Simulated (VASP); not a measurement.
VASP runs on AlAs (space group F-43m) share one base input (PBE GGA, plane waves, VASP's PBE PAW potentials (set 64)) and change the settings named in each case.

**INCAR**
```
ALGO = Normal
EDIFF = 1E-6
ENCUT = 300
GGA = PE
ISIF = 2
ISMEAR = -1
LASPH = .True.
LCHARG = .False.
LMAXMIX = 4
LREAL = .False.
LWAVE = .False.
NELM = 100
PREC = Accurate
SIGMA = 0.01
SYSTEM = AlAs
```

POSCAR:
```
AlAs
1
    0.0000000000     2.8379000000     2.8379000000
    2.8379000000     0.0000000000     2.8379000000
    2.8379000000     2.8379000000     0.0000000000
Al As
1 1
Direct
  0.0000000000   0.0000000000   0.0000000000
  0.7500000000   0.7500000000   0.7500000000
```

**KPOINTS**
```
Automatic mesh
0
Gamma
5 5 5
0 0 0
```

POTCAR, in this order: Al As (PBE.64 set). Program: vasp_std.

| change | E (eV/atom) | P (GPa) | gap on the mesh (eV) |
|---|---|---|---|
| base run | -4.6704 | 2.21 | 1.65 |
| KPOINTS 4×4×4 Γ-centred mesh | -4.6301 | 2.42 | 1.42 |
| ISYM = 0 | -4.6704 | 2.21 | 1.65 |
| NBANDS = 36 | -4.6704 | 2.20 | 1.65 |
| ENCUT = 525 | -4.6724 | 2.23 | 1.65 |
 Energies of different potentials or functionals have different zeros.

The structure comes from a computed database's AlAs entry; how it stands against other phases isn't given here. The cell was not relaxed at this level. AlAs has an indirect gap with its conduction-band minimum at or near X. The 4×4×4 Γ-centred mesh includes X and the 5×5×5 one doesn't, so the 1.65 eV gaps are too wide for this level, though their mesh is the denser one.
